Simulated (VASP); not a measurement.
These are PBE GGA, VASP's PBE PAW potentials (set 64) (plane waves; VASP) values and carry that method's errors.

The input files of a VASP run:

**POSCAR**
```
BAs
1
    0.0000000000     2.4096250000     2.4096250000
    2.4096250000     0.0000000000     2.4096250000
    2.4096250000     2.4096250000     0.0000000000
B As
1 1
Direct
  0.2561210000   0.2493550000   0.2468190000
 -0.0061210000   0.0006450000   0.0031810000
```

INCAR:
```
SYSTEM = BAs
PREC = Accurate; ENCUT = 400; LREAL = .False.
LASPH = .True.
EDIFF = 1E-6; NELM = 100; ALGO = Normal
LMAXMIX = 4
ISMEAR = 0; SIGMA = 0.01
GGA = PE
ISIF = 2
LWAVE = .False.; LCHARG = .False.
```

### KPOINTS
```
Automatic mesh
0
Gamma
9 9 9
0 0 0
```

POTCAR, in this order: B As (PBE.64 set). Program: vasp_std.

The run wrote:

File OSZICAR:
```
       N       E                     dE             d eps       ncg     rms          rms(c)
DAV:   1     0.624431230946E+01    0.62443E+01   -0.33578E+03  5880   0.700E+02
DAV:   2    -0.117811453583E+02   -0.18025E+02   -0.17061E+02  8928   0.903E+01
DAV:   3    -0.119917459384E+02   -0.21060E+00   -0.21060E+00  7032   0.119E+01
DAV:   4    -0.119919948947E+02   -0.24896E-03   -0.24896E-03  8688   0.438E-01
DAV:   5    -0.119919950141E+02   -0.11936E-06   -0.11937E-06  6928   0.616E-03    0.476E+00
DAV:   6    -0.114610765120E+02    0.53092E+00   -0.17521E+00  5968   0.669E+00    0.236E+00
DAV:   7    -0.114083922824E+02    0.52684E-01   -0.18484E-01  8416   0.259E+00    0.937E-01
DAV:   8    -0.114018238236E+02    0.65685E-02   -0.21306E-02  6168   0.101E+00    0.113E-01
DAV:   9    -0.114021382742E+02   -0.31445E-03   -0.60707E-04  7648   0.195E-01    0.640E-02
DAV:  10    -0.114023248236E+02   -0.18655E-03   -0.29948E-04  7208   0.126E-01    0.161E-02
DAV:  11    -0.114023310298E+02   -0.62062E-05   -0.12566E-05  9072   0.273E-02    0.133E-02
DAV:  12    -0.114023306730E+02    0.35683E-06   -0.25027E-06  6032   0.110E-02
   1 F= -.11402331E+02 E0= -.11402331E+02  d E =-.224672E-16
```

**OUTCAR**
```
------------------------ aborting loop because EDIFF is reached ----------------------------------------
  FORCE on cell =-STRESS in cart. coord.  units (eV):
  Direction    XX          YY          ZZ          XY          YZ          ZX
  --------------------------------------------------------------------------------------
  Total       -0.0258587     -0.0239072     -0.0308421     -0.1796634      0.1304584     -0.1053210
  in kB       -1.4806036     -1.3688648     -1.7659430    -10.2870710      7.4697191     -6.0304123
  external PRESSURE =      -1.5384704 kB  Pullay stress =       0.0000000 kB
  volume of cell :       27.98
      direct lattice vectors                 reciprocal lattice vectors
     0.000000000  2.409625000  2.409625000    -0.207501167  0.207501167  0.207501167
     2.409625000  0.000000000  2.409625000     0.207501167 -0.207501167  0.207501167
     2.409625000  2.409625000  0.000000000     0.207501167  0.207501167 -0.207501167
  FREE ENERGIE OF THE ION-ELECTRON SYSTEM (eV)
  ---------------------------------------------------
  free  energy   TOTEN  =       -11.4023306730 eV

  energy  without entropy=      -11.4023306730  energy(sigma->0) =      -11.40233067
```
(Selected blocks of OUTCAR.)

OUTCAR:
```
 val. band max:        6.0259181288   @ k =   0.0000   0.0000   0.0000

 cond. band min:       7.0788149442   @ k =   0.4444   0.4444   0.0000


 Fermi energy:         6.0774596319

 k-point     1 :       0.0000    0.0000    0.0000
  band No.  band energies     occupation
      1      -9.3263      2.00000
      2       5.5640      2.00000
      3       5.9300      2.00000
      4       6.0259      2.00000
      5       8.9349      0.00000
      6       9.0074      0.00000
      7       9.2987      0.00000
      8      10.1910      0.00000

 k-point     2 :       0.1111    0.0000    0.0000
  band No.  band energies     occupation
      1      -9.1277      2.00000
      2       4.0380      2.00000
      3       5.5467      2.00000
      4       5.6326      2.00000
      5       9.2564      0.00000
      6       9.4485      0.00000
      7       9.5205      0.00000
      8      11.3157      0.00000

 k-point     3 :       0.0000    0.1111    0.0000
  band No.  band energies     occupation
      1      -9.1288      2.00000
      2       4.2170      2.00000
      3       5.3140      2.00000
      4       5.6552      2.00000
      5       9.1174      0.00000
      6       9.3998      0.00000
      7       9.7249      0.00000
      8      11.3092      0.00000

 k-point     4 :       0.0000    0.0000    0.1111
  band No.  band energies     occupation
      1      -9.1292      2.00000
      2       4.2891      2.00000
      3       5.2893      2.00000
      4       5.5919      2.00000
      5       9.0829      0.00000
      6       9.4423      0.00000
      7       9.7250      0.00000
      8      11.3078      0.00000

 k-point     5 :       0.1111    0.1111    0.1111
  band No.  band energies     occupation
      1      -9.1291      2.00000
      2       4.2638      2.00000
      3       5.2931      2.00000
      4       5.6192      2.00000
      5       9.0928      0.00000
      6       9.4272      0.00000
      7       9.7272      0.00000
...
```

At this cut-off the stress carries a Pulay error, which pulls relaxed volumes low.

The structure comes from a computed database's BAs entry; how it stands against other phases isn't given here. The cell was not relaxed at this level, atoms are displaced from their ideal sites.
